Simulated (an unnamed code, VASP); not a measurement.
**Two plane-wave programs on BPO4**

```
CELL_PARAMETERS angstrom
4.45650 0.00000 0.00000
-2.03330 3.84430 0.00000
0.00000 0.00000 13.33669
ATOMIC_POSITIONS crystal
P 0.75670 0.15556 0.15380
B 0.39749 0.47097 0.22375
O 0.63611 0.34918 0.22740
O 0.08567 0.19004 0.18844
O 0.49226 0.75992 0.15215
O 0.79897 0.31717 0.04717
```

Alike in both runs: task single point; functional PBEsol; k mesh 5 × 5 × 1; occupations fermi-dirac, width 0.1 eV; no spin polarisation.

|  | VASP | unnamed code |
| --- | --- | --- |
| version | VASP 6.6.1 | unnamed code |
| potentials or method | VASP PAW PBE potentials, release 64 (P, B, O) | PAW, plane waves, scalar-relativistic |
| plane-wave cutoff (eV) | 520 | 420 |
| valence electrons in the cell | 32 | 32 |

```tsv
	VASP	unnamed code	unnamed code less VASP
rms of the force components (eV/Å)	3.340	3.421	+0.0813
```

Atom by atom the forces differ by 0.095 eV/Å (rms over components). The functional is the same, so the differences come from potentials, cutoffs and numerics. The unnamed code warned: «xc_potential_rough_in_thin_density».

Caveats: the PAW data sets were made with another functional, which shifts forces and pressure a little (VASP).

How long it took:

|  | VASP | unnamed code |
| --- | --- | --- |
| wall time | not given | 5.6 s |
| run on | 1 core | 2 threads |
| processor | Intel Xeon Platinum 8488C (Sapphire Rapids) | Arm Neoverse V1 |
| launch command | `mpirun -np 1 vasp_std > vasp.out` | `dft run input.yaml --threads 2 --pin off --max-ram 5120MiB --backend cpu --events-out ev --progress --plain --runs-dir out` |

Each run was timed once on a shared host, so it is rough. A time includes anything else that the run computed. The unnamed code was a development build.
